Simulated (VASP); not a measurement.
# SnGeTe3 (R3m) in VASP: density of states with PBE

Aim: the density of states of SnGeTe3 with PBE.

Everything below comes from runs of VASP 6.6.1. Logs are shortened: lines on timing, memory, paths and dates and some standing lists are left out, and cuts for length are marked.

**1. Starting point**

The structure is trigonal, space group R3m (No. 160). The conventional cell has a = 4.173 Å, b = 4.173 Å, c = 30.951 Å, α = 90.00°, β = 90.00°, γ = 120.00°. Sn (site symmetry 3m) has 6 Te at 2.97 to 3.06 Å as nearest neighbours. Ge (site symmetry 3m) has 6 Te at 2.83 to 3.16 Å as nearest neighbours. Around Te (site symmetry 3m) lie 3 Sn at 2.97 Å. Around Te (site symmetry 3m) lie 3 Ge at 2.83 Å. Te (site symmetry 3m) is surrounded by 3 Sn at 3.06 Å and 3 Ge at 3.16 Å.

The cell was built by a generator and needn't be a form met in nature.

**2. Density of states, PBE**

The input, POSCAR:

```
SnGeTe3
1.0
    2.0863910000      1.2045790000     10.3170100000
   -2.0863910000      1.2045790000     10.3170100000
    0.0000000000     -2.4091570000     10.3170100000
Sn Ge Te
1 1 3
Direct
    0.3949050000      0.3949050000      0.3949050000
    0.6009500000      0.6009500000      0.6009500000
    0.7845860000      0.7845860000      0.7845860000
    0.2193700000      0.2193700000      0.2193700000
    0.0005270000      0.0005270000      0.0005270000
```

The input, INCAR.step1:

```
SYSTEM = SnGeTe3
ALGO = Normal
EDIFF = 1E-6
ENCUT = 520
GGA = PE
ISIF = 2
ISMEAR = 0
KPAR = 4
LASPH = .True.
LCHARG = .True.
LREAL = .False.
LWAVE = .False.
NELM = 100
PREC = Accurate
SIGMA = 0.1
```

The input, KPOINTS.step1:

```
k-points
0
Gamma
  8 8 8
  0 0 0
```

The input, INCAR.step2:

```
SYSTEM = SnGeTe3
ALGO = Normal
EDIFF = 1E-6
ENCUT = 520
GGA = PE
ICHARG = 11
ISIF = 2
ISMEAR = -5
KPAR = 4
LASPH = .True.
LCHARG = .False.
LORBIT = 11
LREAL = .False.
LWAVE = .False.
NEDOS = 1001
NELM = 100
PREC = Accurate
SIGMA = 0.1
```

The input, KPOINTS.step2:

```
k-points
0
Gamma
  12 12 12
  0 0 0
```

Potentials or basis: VASP PAW PBE potentials, release 64 (Sn_d, Ge_d, Te).

On the command line:

```
> cat potpaw_PBE.64/Sn_d/POTCAR potpaw_PBE.64/Ge_d/POTCAR potpaw_PBE.64/Te/POTCAR > POTCAR
> cp INCAR.step1 INCAR
> cp KPOINTS.step1 KPOINTS
> mpirun -np 4 vasp_std > vasp.out
> cp INCAR.step2 INCAR
> cp KPOINTS.step2 KPOINTS
> mpirun -np 4 vasp_std > vasp.out
```

OUTCAR:

```text
SYSTEM = SnGeTe3
   EDIFF = 1E-6
   ENCUT = 520
   GGA = PE
   ICHARG = 11
   ISIF = 2
   ISMEAR = -5
   LASPH = .True.
   LORBIT = 11
   LREAL = .False.
   NELM = 100
   PREC = Accurate

 ion  position               nearest neighbor table
   1  0.395  0.395  0.395-   3 2.97   3 2.97   3 2.97   5 3.06   5 3.06   5 3.06
   2  0.601  0.601  0.601-   4 2.83   4 2.83   4 2.83   5 3.16   5 3.16   5 3.16
   3  0.785  0.785  0.785-   1 2.97   1 2.97   1 2.97
   4  0.219  0.219  0.219-   2 2.83   2 2.83   2 2.83
   5  0.001  0.001  0.001-   1 3.06   1 3.06   1 3.06   2 3.16   2 3.16   2 3.16

  LATTYP: Found a trigonal (rhomboedric) cell.
 ALAT       =    10.5945614969
 COS(alpha) =     0.9224368271

  Lattice vectors:

 A1 = (   2.0863910000,   1.2045790000,  10.3170100000)
 A2 = (  -2.0863910000,   1.2045790000,  10.3170100000)
 A3 = (   0.0000000000,  -2.4091570000,  10.3170100000)

Analysis of symmetry for initial positions (statically):
=====================================================================
 Subroutine PRICEL returns:
 Original cell was already a primitive cell.

 Routine SETGRP: Setting up the symmetry group for a
 trigonal (rhombohedral) supercell.

 Subroutine GETGRP returns: Found  6 space group operations
 (whereof  6 operations were pure point group operations)
 out of a pool of 12 trial point group operations.

The static configuration has the point symmetry C_3v.

Analysis of symmetry for dynamics (positions and initial velocities):
=====================================================================
 Subroutine PRICEL returns:
 Original cell was already a primitive cell.

 Routine SETGRP: Setting up the symmetry group for a
 trigonal (rhombohedral) supercell.

 Subroutine GETGRP returns: Found  6 space group operations
 (whereof  6 operations were pure point group operations)
 out of a pool of 12 trial point group operations.

The dynamic configuration has the point symmetry C_3v.

 Subroutine INISYM returns: Found  6 space group operations
 (whereof  6 operations are pure point group operations),
 and found     1 'primitive' translations

----------------------------------------------------------------------------------------

                                     Primitive cell

  volume of cell :     155.5736

  direct lattice vectors                    reciprocal lattice vectors
     2.086391000  1.204579000 10.317010000     0.239648273  0.138360965  0.032309098
    -2.086391000  1.204579000 10.317010000    -0.239648273  0.138360965  0.032309098
     0.000000000 -2.409157000 10.317010000     0.000000000 -0.276721930  0.032309111

  length of vectors
    10.594561497 10.594561497 10.594561472     0.278601739  0.278601739  0.278601696

  position of ions in fractional coordinates (direct lattice)
     0.394905000  0.394905000  0.394905000
     0.600950000  0.600950000  0.600950000
     0.784586000  0.784586000  0.784586000
     0.219370000  0.219370000  0.219370000
     0.000527000  0.000527000  0.000527000

  ion indices of the primitive-cell ions
   primitive index   ion index
                 1           1
                 2           2
                 3           3
                 4           4
                 5           5

----------------------------------------------------------------------------------------

 KPOINTS: k-points

Automatic generation of k-mesh.
 Grid dimensions read from file:
 generate k-points for:   12   12   12

 Generating k-lattice:

  Cartesian coordinates                     Fractional coordinates (reciprocal lattice)
     0.019970689  0.011530080  0.002692425     0.083333333  0.000000000  0.000000000
    -0.019970689  0.011530080  0.002692425     0.000000000  0.083333333  0.000000000
     0.000000000 -0.023060161  0.002692426    -0.000000000 -0.000000000  0.083333333

  Length of vectors
     0.023216812  0.023216812  0.023216808

  Shift w.r.t. Gamma in fractional coordinates (k-lattice)
     0.000000000  0.000000000  0.000000000

 TETIRR: Found    864 inequivalent tetrahedra from    10368

 Subroutine IBZKPT returns following result:
 ===========================================

 Found    189 irreducible k-points:

 Following reciprocal coordinates:
            Coordinates               Weight
  0.000000  0.000000  0.000000      1.000000
  0.083333  0.000000 -0.000000      6.000000
  0.166667  0.000000 -0.000000      6.000000
  0.250000 -0.000000  0.000000      6.000000
  0.333333  0.000000  0.000000      6.000000
  0.416667  0.000000 -0.000000      6.000000
[... 16 lines left out ...]
  0.500000  0.166667 -0.000000     12.000000
 -0.416667  0.166667 -0.000000     12.000000
 [... further k-points ...]
   k-points           NKPTS =    189   k-points in BZ     NKDIM =    189   number of bands    NBANDS=     27
   number of dos      NEDOS =   1001   number of ions     NIONS =      5
   total plane-waves  NPLWV = 512000
   dimension x,y,z NGX =    80 NGY =   80 NGZ =   80
   dimension x,y,z NGXF=   160 NGYF=  160 NGZF=  160
   ions per type =               1   1   3
   NGX,Y,Z   is equivalent  to a cutoff of  12.55, 12.55, 12.55 a.u.
   NGXF,Y,Z  is equivalent  to a cutoff of  25.11, 25.11, 25.11 a.u.
 SYSTEM =  SnGeTe3
   PREC   = accura    normal or accurate (medium, high low for compatibility)
   ISTART =      0    job   : 0-new  1-cont  2-samecut
   ICHARG =     11    charge: 1-file 2-atom 10-const
   ISPIN  =      1    spin polarized calculation?
   LNONCOLLINEAR =      F non collinear calculations
   LSORBIT =      F    spin-orbit coupling
   LASPH  =      T    aspherical Exc in radial PAW
   ENCUT  =  520.0 eV  38.22 Ry    6.18 a.u.  19.70 19.70 19.70*2*pi/ulx,y,z
   NELM   =    100;   NELMIN=  2; NELMDL=  0     # of ELM steps
   EDIFF  = 0.1E-05   stopping-criterion for ELM
   LREAL  =      F    real-space projection
   EDIFFG = 0.1E-04   stopping-criterion for IOM
   NSW    =      0    number of steps for IOM
   IBRION =     -1    ionic relax: 0-MD 1-quasi-New 2-CG
   NFREE  =      0    steps in history (QN), initial steepest desc. (CG)
   ISIF   =      2    stress and relaxation
   ISYM   =      2    0-nonsym 1-usesym 2-fastsym
   POTIM  = 0.5000    time-step for ionic-motion
   TEBEG  =    0.0;   TEEND  =   0.0 temperature during run
   PSTRESS=    0.0 pullay stress
   NELECT =      46.0000    total number of electrons
   NUPDOWN=      -1.0000    fix difference up-down
   EMIN   =  10.00;   EMAX   =-10.00  energy-range for DOS
   EFERMI =   0.00;   METHOD = LEGACY
   ISMEAR =    -5;   SIGMA  =   0.10  broadening in eV -4-tet -1-fermi 0-gaus
   EFERMI_NEDOS =   21; number of points for ismear=-14 and -15
   IALGO  =     38    algorithm
   IMIX   =      4    mixing-type and parameters
     AMIX     =   0.40;   BMIX     =  1.00
     AMIX_MAG =   1.60;   BMIX_MAG =  1.00
  volume/ion in A,a.u.               =      31.11       209.97
  Fermi-wavevector in a.u.,A,eV,Ry     =   1.090642  2.061014 16.184122  1.189499
  Thomas-Fermi vector in A             =   2.226870
   LORBIT       =     11    0 simple, 1 ext, 2 COOP (PROOUT), +10 PAW based schemes
   GGA     = PE    functional components
   LHFCALC =     F    Hartree Fock is set to
   AEXX    =    0.0000 exact exchange contribution
   IVDW    =     0    specifies the selected vdW correction
   LEPSILON=     F    determine dielectric tensor
   LRPA    =     F    only Hartree local field effects (RPA)
 non-spin polarized calculation
 Fermi weights with tetrahedron method with Bloechl corrections
  energy-cutoff  :      520.00
  volume of cell :      155.57
 maximum number of plane-waves:      4227

 number of electron      45.9999997 magnetization

 Free energy of the ion-electron system (eV)
  ---------------------------------------------------
  ext. energy  EPLUGINS =         0.00000000
  ---------------------------------------------------
  free energy    TOTEN  =       -18.32660761 eV

  energy without entropy =      -18.32660761  energy(sigma->0) =      -18.32660761

 E-fermi :   5.6002     XC(G=0):  -9.3126

 val. band max:        5.6665808082   @ k =  -0.1667   0.1667   0.0000
 cond. band min:       5.4899781850   @ k =   0.4167   0.4167   0.4167
 fundamental gap:     -0.1766026232
 Fermi energy:         5.6002047169

 k-point     1 :       0.0000    0.0000    0.0000
  band No.  band energies     occupation
      1     -19.0422      2.00000
      2     -19.0422      2.00000
      3     -19.0364      2.00000
      4     -19.0320      2.00000
      5     -19.0320      2.00000
      6     -16.0067      2.00000
[... 19 lines left out ...]
     26       7.5312      0.00000
     27       7.5312      0.00000

 k-point     2 :       0.0833    0.0000   -0.0000
  band No.  band energies     occupation
      1     -19.0424      2.00000
      2     -19.0422      2.00000
      3     -19.0363      2.00000
      4     -19.0320      2.00000
      5     -19.0318      2.00000
      6     -16.0076      2.00000
[... 19 lines left out ...]
     26       7.7551      0.00000
     27       8.0306      0.00000

 k-point     3 :       0.1667    0.0000   -0.0000
  band No.  band energies     occupation
      1     -19.0431      2.00000
      2     -19.0420      2.00000
      3     -19.0359      2.00000
      4     -19.0320      2.00000
      5     -19.0314      2.00000
      6     -16.0104      2.00000
[... 19 lines left out ...]
     26       8.1483      0.00000
     27       8.1618      0.00000

 k-point     4 :       0.2500   -0.0000    0.0000
  band No.  band energies     occupation
      1     -19.0439      2.00000
      2     -19.0419      2.00000
      3     -19.0355      2.00000
      4     -19.0321      2.00000
      5     -19.0308      2.00000
      6     -16.0145      2.00000
[... 19 lines left out ...]
     26       8.2764      0.00000
     27       8.3724      0.00000

 k-point     5 :       0.3333    0.0000    0.0000
  band No.  band energies     occupation
      1     -19.0448      2.00000
      2     -19.0418      2.00000
      3     -19.0352      2.00000
      4     -19.0320      2.00000
      5     -19.0301      2.00000
      6     -16.0188      2.00000
[... 19 lines left out ...]
     26       8.2039      0.00000
     27       8.5351      0.00000

 k-point     6 :       0.4167    0.0000   -0.0000
  band No.  band energies     occupation
      1     -19.0454      2.00000
      2     -19.0418      2.00000
      3     -19.0350      2.00000
      4     -19.0319      2.00000
      5     -19.0296      2.00000
      6     -16.0221      2.00000
[... 444 lines left out ...]
      1     -19.0441      2.00000
      2     -19.0421      2.00000
      3     -19.0353      2.00000
      4     -19.0320      2.00000
      5     -19.0306      2.00000
      6     -16.0147      2.00000
[... 19 lines left out ...]
     26       8.0958      0.00000
     27       8.6412      0.00000

 k-point    22 :       0.4167    0.1667    0.0000
  band No.  band energies     occupation
      1     -19.0447      2.00000
      2     -19.0422      2.00000
      3     -19.0349      2.00000
      4     -19.0319      2.00000
      5     -19.0302      2.00000
      6     -16.0170      2.00000
[... 19 lines left out ...]
     26       8.3677      0.00000
     27       8.7920      0.00000

 k-point    23 :       0.5000    0.1667   -0.0000
  band No.  band energies     occupation
      1     -19.0451      2.00000
      2     -19.0422      2.00000
      3     -19.0347      2.00000
      4     -19.0317      2.00000
      5     -19.0299      2.00000
      6     -16.0187      2.00000
[... 19 lines left out ...]
     26       8.6181      0.00000
     27       8.9261      0.00000

 k-point    24 :      -0.4167    0.1667   -0.0000
  band No.  band energies     occupation
      1     -19.0452      2.00000
      2     -19.0423      2.00000
      3     -19.0346      2.00000
      4     -19.0316      2.00000
      5     -19.0299      2.00000
      6     -16.0194      2.00000
[... 19 lines left out ...]
     26       8.6935      0.00000
     27       9.0802      0.00000

 [... further k-points ...]

------------------------ aborting loop because EDIFF is reached ----------------------------------------

  FORCE on cell =-STRESS in cart. coord.  units (eV):
  Direction    XX          YY          ZZ          XY          YZ          ZX
  --------------------------------------------------------------------------------------
  -------------------------------------------------------------------------------------
  Total        0.1751186      0.1751186     -0.1841918      0.0000000     -0.0000000      0.0000000
  in kB        1.8034611      1.8034619     -1.8969016      0.0000000     -0.0000001      0.0000000
  external PRESSURE =       0.5700071 kB  Pullay stress =       0.0000000 kB

 VOLUME and BASIS-vectors are now :
 -----------------------------------------------------------------------------
  energy-cutoff  :      520.00
  volume of cell :      155.57
      direct lattice vectors                 reciprocal lattice vectors
     2.086391000  1.204579000 10.317010000     0.239648273  0.138360965  0.032309098
    -2.086391000  1.204579000 10.317010000    -0.239648273  0.138360965  0.032309098
     0.000000000 -2.409157000 10.317010000     0.000000000 -0.276721930  0.032309111

 POSITION                                       TOTAL-FORCE (eV/Angst)
 -----------------------------------------------------------------------------------
      0.00000      0.00000     12.22272         0.000000     -0.000000     -0.035459
      0.00000      0.00000     18.60002         0.000000      0.000000      0.019761
      0.00000      0.00000     24.28374         0.000000     -0.000000     -0.009892
      0.00000      0.00000      6.78973         0.000000     -0.000000     -0.040210
      0.00000      0.00000      0.01631         0.000000      0.000000      0.065800
 -----------------------------------------------------------------------------------
    total drift:                                0.000000     -0.000005     -0.009119

  FREE ENERGIE OF THE ION-ELECTRON SYSTEM (eV)
  ---------------------------------------------------
  free  energy   TOTEN  =       -18.3266076101 eV

  energy  without entropy=      -18.3266076101  energy(sigma->0) =      -18.32660761

 total charge

# of ion       s       p       d       tot
------------------------------------------
    1        1.187   0.917  10.021  12.125
    2        1.281   0.834  10.014  12.128
    3        1.402   1.914   0.025   3.341
    4        1.400   1.905   0.028   3.333
    5        1.392   1.929   0.033   3.354
--------------------------------------------------
tot          6.662   7.499  20.120  34.281
```

It took 17 min on 4 MPI ranks of Intel Xeon Platinum 8488C (Sapphire Rapids), shared host; peak memory 1.5 GiB.

What came out:

- Valence electrons inside the program's atomic spheres: Sn 12.12; Ge 12.13; Te 3.34, 3.33, 3.35

States per cell in windows of 1 eV (zero at the Fermi level; states under -8 eV left out):
```tsv
from (eV)	total	Te4_p	Te3_p	Te5_p	Ge2_p	Sn1_p	Sn1_s
-8.0	2.25	0.05	0.04	0.06	0.01	0.00	0.47
-7.0	0.96	0.01	0.04	0.03	0.00	0.00	0.36
-6.0	0.28	0.01	0.01	0.00	0.00	0.00	0.07
-5.0	1.54	0.09	0.10	0.20	0.09	0.12	0.00
-4.0	3.20	0.31	0.29	0.31	0.19	0.22	0.02
-3.0	4.35	0.53	0.46	0.38	0.27	0.29	0.03
-2.0	3.93	0.50	0.53	0.46	0.18	0.17	0.03
-1.0	2.99	0.37	0.42	0.47	0.07	0.05	0.06
0.0	2.01	0.21	0.29	0.24	0.03	0.03	0.24
1.0	0.26	0.01	0.01	0.00	0.05	0.03	0.00
2.0	4.63	0.35	0.23	0.05	0.74	0.52	0.03
3.0	1.11	0.12	0.09	0.02	0.16	0.12	0.01
4.0	0.00	0.00	0.00	0.00	0.00	0.00	0.00
```

Caveat: tetrahedron occupations give inexact forces and stress in metals. The run has no spin-orbit coupling, so splittings on Te are missing.
